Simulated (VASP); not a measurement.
# ThSb (Fm-3m) in VASP: further runs

Aim: see how the results for ThSb move with the level of theory and the settings. Levels: PBE, LDA. Tasks: single point.

Everything below comes from runs of VASP 6.6.1. Logs are shortened: lines on timing, memory, paths and dates and some standing lists are left out, and cuts for length are marked.

### 1 The structure

The structure is cubic, space group Fm-3m (No. 225). Conventional cell: a = 6.318 Å, b = 6.318 Å, c = 6.318 Å, α = 90.00°, β = 90.00°, γ = 90.00°. Th (site symmetry m-3m) has 6 Sb at 3.16 Å as nearest neighbours. Sb (site symmetry m-3m) is surrounded by 6 Th at 3.16 Å.

The cell comes from a database or a generator and needn't be the stable form of this composition.

### 2 Single point, PBE

Input file INCAR:

```
PREC     = Accurate       # precision mode
ENCUT    = 520            # plane-wave cutoff, eV
EDIFF    = 1E-6           # SCF threshold, eV
ISMEAR   = 0              # smearing method
SIGMA    = 0.05           # smearing width, eV
LREAL    = F              # projectors in reciprocal space
LASPH    = T              # aspherical terms in the spheres
NELM     = 80             # most SCF steps
ALGO     = Normal         # electronic algorithm
ISIF     = 2              # what is computed and relaxed
LWAVE    = F              # write WAVECAR
LCHARG   = F              # write CHGCAR
GGA      = PE             # functional
NBANDS   = 16             # bands
```

Input file KPOINTS:

```
regular mesh
0
Gamma
  6 6 6
```

Input file POSCAR:

```
ThSb
1.0
    0.0000000000      3.1589983740      3.1589983740
    3.1589983740      0.0000000000      3.1589983740
    3.1589983740      3.1589983740      0.0000000000
Th Sb
1 1
Direct
    0.5000000000      0.5000000000      0.5000000000
    0.0000000000      0.0000000000      0.0000000000
```

Potentials or basis: VASP PAW PBE potentials, release 64 (Th, Sb).

Started as:

```console
$ cat potpaw_PBE.64/Th/POTCAR potpaw_PBE.64/Sb/POTCAR > POTCAR
$ mpirun -np 1 vasp_std > vasp.out
```

OUTCAR:

```text
PREC = Accurate
   ENCUT = 520
   EDIFF = 1E-6
   ISMEAR = 0
   LREAL = F
   LASPH = T
   NELM = 80
   ISIF = 2
   GGA = PE

 ion  position               nearest neighbor table
   1  0.500  0.500  0.500-   2 3.16   2 3.16   2 3.16   2 3.16   2 3.16   2 3.16
   2  0.000  0.000  0.000-   1 3.16   1 3.16   1 3.16   1 3.16   1 3.16   1 3.16

  LATTYP: Found a face centered cubic cell.
 ALAT       =     6.3179967480

  Lattice vectors:

 A1 = (   0.0000000000,   3.1589983740,   3.1589983740)
 A2 = (   3.1589983740,   0.0000000000,   3.1589983740)
 A3 = (   3.1589983740,   3.1589983740,   0.0000000000)

Analysis of symmetry for initial positions (statically):
=====================================================================
 Subroutine PRICEL returns:
 Original cell was already a primitive cell.

 Routine SETGRP: Setting up the symmetry group for a
 face centered cubic supercell.

 Subroutine GETGRP returns: Found 48 space group operations
 (whereof 48 operations were pure point group operations)
 out of a pool of 48 trial point group operations.

The static configuration has the point symmetry O_h .

Analysis of symmetry for dynamics (positions and initial velocities):
=====================================================================
 Subroutine PRICEL returns:
 Original cell was already a primitive cell.

 Routine SETGRP: Setting up the symmetry group for a
 face centered cubic supercell.

 Subroutine GETGRP returns: Found 48 space group operations
 (whereof 48 operations were pure point group operations)
 out of a pool of 48 trial point group operations.

The dynamic configuration has the point symmetry O_h .

 Subroutine INISYM returns: Found 48 space group operations
 (whereof 48 operations are pure point group operations),
 and found     1 'primitive' translations

----------------------------------------------------------------------------------------

                                     Primitive cell

  volume of cell :      63.0490

  direct lattice vectors                    reciprocal lattice vectors
     0.000000000  3.158998374  3.158998374    -0.158278018  0.158278018  0.158278018
     3.158998374  0.000000000  3.158998374     0.158278018 -0.158278018  0.158278018
     3.158998374  3.158998374  0.000000000     0.158278018  0.158278018 -0.158278018

  length of vectors
     4.467498344  4.467498344  4.467498344     0.274145568  0.274145568  0.274145568

  position of ions in fractional coordinates (direct lattice)
     0.500000000  0.500000000  0.500000000
     0.000000000  0.000000000  0.000000000

  ion indices of the primitive-cell ions
   primitive index   ion index
                 1           1
                 2           2

----------------------------------------------------------------------------------------

 KPOINTS: regular mesh

Automatic generation of k-mesh.
 Grid dimensions read from file:
 generate k-points for:    6    6    6

 Generating k-lattice:

  Cartesian coordinates                     Fractional coordinates (reciprocal lattice)
    -0.026379670  0.026379670  0.026379670     0.166666667  0.000000000  0.000000000
     0.026379670 -0.026379670  0.026379670     0.000000000  0.166666667  0.000000000
     0.026379670  0.026379670 -0.026379670     0.000000000  0.000000000  0.166666667

  Length of vectors
     0.045690928  0.045690928  0.045690928

  Shift w.r.t. Gamma in fractional coordinates (k-lattice)
     0.000000000  0.000000000  0.000000000

 Subroutine IBZKPT returns following result:
 ===========================================

 Found     16 irreducible k-points:

 Following reciprocal coordinates:
            Coordinates               Weight
  0.000000  0.000000  0.000000      1.000000
  0.166667  0.000000  0.000000      8.000000
  0.333333  0.000000  0.000000      8.000000
  0.500000  0.000000  0.000000      4.000000
  0.166667  0.166667  0.000000      6.000000
  0.333333  0.166667  0.000000     24.000000
[... 8 lines left out ...]
 -0.333333  0.333333  0.166667     24.000000
 -0.333333  0.500000  0.166667     12.000000
   k-points           NKPTS =     16   k-points in BZ     NKDIM =     16   number of bands    NBANDS=     16
   number of dos      NEDOS =    301   number of ions     NIONS =      2
   total plane-waves  NPLWV =  46656
   dimension x,y,z NGX =    36 NGY =   36 NGZ =   36
   dimension x,y,z NGXF=    72 NGYF=   72 NGZF=   72
   ions per type =               1   1
   NGX,Y,Z   is equivalent  to a cutoff of  13.40, 13.40, 13.40 a.u.
   NGXF,Y,Z  is equivalent  to a cutoff of  26.79, 26.79, 26.79 a.u.
 SYSTEM =  unknown system
   PREC   = accura    normal or accurate (medium, high low for compatibility)
   ISTART =      0    job   : 0-new  1-cont  2-samecut
   ICHARG =      2    charge: 1-file 2-atom 10-const
   ISPIN  =      1    spin polarized calculation?
   LNONCOLLINEAR =      F non collinear calculations
   LSORBIT =      F    spin-orbit coupling
   LASPH  =      T    aspherical Exc in radial PAW
   ENCUT  =  520.0 eV  38.22 Ry    6.18 a.u.   8.31  8.31  8.31*2*pi/ulx,y,z
   NELM   =     80;   NELMIN=  2; NELMDL= -5     # of ELM steps
   EDIFF  = 0.1E-05   stopping-criterion for ELM
   LREAL  =      F    real-space projection
   EDIFFG = 0.1E-04   stopping-criterion for IOM
   NSW    =      0    number of steps for IOM
   IBRION =     -1    ionic relax: 0-MD 1-quasi-New 2-CG
   NFREE  =      0    steps in history (QN), initial steepest desc. (CG)
   ISIF   =      2    stress and relaxation
   ISYM   =      2    0-nonsym 1-usesym 2-fastsym
   POTIM  = 0.5000    time-step for ionic-motion
   TEBEG  =    0.0;   TEEND  =   0.0 temperature during run
   PSTRESS=    0.0 pullay stress
   NELECT =      17.0000    total number of electrons
   NUPDOWN=      -1.0000    fix difference up-down
   EMIN   =  10.00;   EMAX   =-10.00  energy-range for DOS
   EFERMI =   0.00;   METHOD = LEGACY
   ISMEAR =     0;   SIGMA  =   0.05  broadening in eV -4-tet -1-fermi 0-gaus
   EFERMI_NEDOS =   21; number of points for ismear=-14 and -15
   IALGO  =     38    algorithm
   IMIX   =      4    mixing-type and parameters
     AMIX     =   0.40;   BMIX     =  1.00
     AMIX_MAG =   1.60;   BMIX_MAG =  1.00
  volume/ion in A,a.u.               =      31.52       212.74
  Fermi-wavevector in a.u.,A,eV,Ry     =   1.057625  1.998622 15.219080  1.118571
  Thomas-Fermi vector in A             =   2.192905
   LORBIT       =      0    0 simple, 1 ext, 2 COOP (PROOUT), +10 PAW based schemes
   GGA     = PE    functional components
   LHFCALC =     F    Hartree Fock is set to
   AEXX    =    0.0000 exact exchange contribution
   IVDW    =     0    specifies the selected vdW correction
   LEPSILON=     F    determine dielectric tensor
   LRPA    =     F    only Hartree local field effects (RPA)
 non-spin polarized calculation
 Gauss-broadening in eV      SIGMA  =   0.05
  energy-cutoff  :      520.00
  volume of cell :       63.05
 maximum number of plane-waves:      1714
 NGX is ok and might be reduce to    36
   NGX = 17   NGY = 17   NGZ = 17

 number of electron      17.0000000 magnetization

 Free energy of the ion-electron system (eV)
  ---------------------------------------------------
  ext. energy  EPLUGINS =         0.00000000
  ---------------------------------------------------
  free energy    TOTEN  =       -13.39452709 eV

  energy without entropy =      -13.39354967  energy(sigma->0) =      -13.39403838

 E-fermi :   7.6347     XC(G=0): -10.1723

 val. band max:        7.6030886091   @ k =   0.1667   0.0000   0.0000
 cond. band min:       7.7821460273   @ k =  -0.3333   0.3333   0.0000
 fundamental gap:      0.1790574182
 Fermi energy:         7.6346535068

 k-point     1 :       0.0000    0.0000    0.0000
  band No.  band energies     occupation
      1     -32.6125      2.00000
      2     -10.4178      2.00000
      3     -10.4178      2.00000
      4     -10.4178      2.00000
      5      -2.8047      2.00000
      6       6.4676      2.00000
[... 8 lines left out ...]
     15       9.6351      0.00000
     16       9.6351      0.00000

 k-point     2 :       0.1667    0.0000    0.0000
  band No.  band energies     occupation
      1     -32.6091      2.00000
      2     -10.5488      2.00000
      3     -10.4223      2.00000
      4     -10.4223      2.00000
      5      -2.4025      2.00000
      6       5.2117      2.00000
[... 8 lines left out ...]
     15       9.6436      0.00000
     16       9.7022      0.00000

 k-point     3 :       0.3333    0.0000    0.0000
  band No.  band energies     occupation
      1     -32.6024      2.00000
      2     -10.7896      2.00000
      3     -10.4312      2.00000
      4     -10.4312      2.00000
      5      -1.4789      2.00000
      6       3.5009      2.00000
[... 8 lines left out ...]
     15       9.6606      0.00000
     16       9.9016      0.00000

 k-point     4 :       0.5000    0.0000    0.0000
  band No.  band energies     occupation
      1     -32.5990      2.00000
      2     -10.9012      2.00000
      3     -10.4356      2.00000
      4     -10.4356      2.00000
      5      -0.8805      2.00000
      6       2.6653      2.00000
[... 8 lines left out ...]
     15       9.6691      0.00000
     16      10.1068      0.00000

 k-point     5 :       0.1667    0.1667    0.0000
  band No.  band energies     occupation
      1     -32.6079      2.00000
      2     -10.5294      2.00000
      3     -10.4535      2.00000
      4     -10.4535      2.00000
      5      -2.3344      2.00000
      6       4.6386      2.00000
[... 8 lines left out ...]
     15       9.6535      0.00000
     16       9.7301      0.00000

 k-point     6 :       0.3333    0.1667    0.0000
  band No.  band energies     occupation
      1     -32.6022      2.00000
      2     -10.7039      2.00000
      3     -10.4760      2.00000
      4     -10.4681      2.00000
      5      -1.7741      2.00000
      6       3.8425      2.00000
[... 8 lines left out ...]
     15       9.6335      0.00000
     16       9.8950      0.00000
[... 115 lines left out ...]
 k-point    13 :       0.5000    0.5000    0.0000
  band No.  band energies     occupation
      1     -32.5937      2.00000
      2     -10.7748      2.00000
      3     -10.5615      2.00000
      4     -10.5615      2.00000
      5      -2.0351      2.00000
      6       5.2643      2.00000
[... 8 lines left out ...]
     15       9.7194      0.00000
     16      10.4352      0.00000

 k-point    14 :       0.5000    0.3333    0.1667
  band No.  band energies     occupation
      1     -32.5975      2.00000
      2     -10.7470      2.00000
      3     -10.5748      2.00000
      4     -10.4847      2.00000
      5      -1.5444      2.00000
      6       3.7918      2.00000
[... 8 lines left out ...]
     15       9.5676      0.00000
     16      10.1651      0.00000

 k-point    15 :      -0.3333    0.3333    0.1667
  band No.  band energies     occupation
      1     -32.5952      2.00000
      2     -10.7594      2.00000
      3     -10.6123      2.00000
      4     -10.5137      2.00000
      5      -1.4335      2.00000
      6       3.8163      2.00000
[... 8 lines left out ...]
     15       9.5428      0.00000
     16      10.2480      0.00000

 k-point    16 :      -0.3333    0.5000    0.1667
  band No.  band energies     occupation
      1     -32.5938      2.00000
      2     -10.7220      2.00000
      3     -10.6153      2.00000
      4     -10.5774      2.00000
      5      -1.7160      2.00000
      6       4.7275      2.00000
[... 8 lines left out ...]
     15       9.5427      0.00000
     16      10.3846      0.00000

------------------------ aborting loop because EDIFF is reached ----------------------------------------

  FORCE on cell =-STRESS in cart. coord.  units (eV):
  Direction    XX          YY          ZZ          XY          YZ          ZX
  --------------------------------------------------------------------------------------
  -------------------------------------------------------------------------------------
  Total        0.8487582      0.8487582      0.8487582     -0.0000000     -0.0000000      0.0000000
  in kB       21.5683210     21.5683210     21.5683210     -0.0000000     -0.0000000      0.0000000
  external PRESSURE =      21.5683210 kB  Pullay stress =       0.0000000 kB

 VOLUME and BASIS-vectors are now :
 -----------------------------------------------------------------------------
  energy-cutoff  :      520.00
  volume of cell :       63.05
      direct lattice vectors                 reciprocal lattice vectors
     0.000000000  3.158998374  3.158998374    -0.158278018  0.158278018  0.158278018
     3.158998374  0.000000000  3.158998374     0.158278018 -0.158278018  0.158278018
     3.158998374  3.158998374  0.000000000     0.158278018  0.158278018 -0.158278018

 POSITION                                       TOTAL-FORCE (eV/Angst)
 -----------------------------------------------------------------------------------
      3.15900      3.15900      3.15900        -0.000000      0.000000      0.000000
      0.00000      0.00000      0.00000         0.000000     -0.000000      0.000000
 -----------------------------------------------------------------------------------
    total drift:                                0.000000      0.000000      0.000000

  FREE ENERGIE OF THE ION-ELECTRON SYSTEM (eV)
  ---------------------------------------------------
  free  energy   TOTEN  =       -13.3945270901 eV

  energy  without entropy=      -13.3935496742  energy(sigma->0) =      -13.39403838
```

Wall time 30 s (1 thread of Intel Xeon Platinum 8375C at 2.90GHz (Ice Lake), shared host); peak memory 0.22 GiB.

Results:

```
Free energy            : -13.3945 eV
Pressure               : 2.2 GPa
Band gap on the k mesh : none (metal or under the smearing width)
```

Levels at points of the mesh, in eV from the Fermi level:
| k point | band 5 | band 6 | band 7 | band 8 | band 9 | band 10 | band 11 | band 12 | band 13 | band 14 |
| --- | --- | --- | --- | --- | --- | --- | --- | --- | --- | --- |
| (0.00, 0.00, 0.00) | -10.44 | -1.17 | -1.17 | -1.17 | -0.04 | -0.04 | -0.04 | 0.88 | 0.88 | 0.96 |
| (0.50, 0.00, 0.00) | -8.52 | -4.97 | -3.05 | -3.05 | 0.73 | 1.24 | 1.24 | 1.75 | 1.75 | 1.93 |
| (0.50, 0.50, 0.00) | -9.67 | -2.37 | -1.79 | -1.41 | -1.41 | 1.41 | 1.47 | 1.61 | 1.61 | 1.91 |

Caveat: spin-orbit coupling is left out, which moves the levels of the heavy elements.

(Part 1 of 2 ends here.)
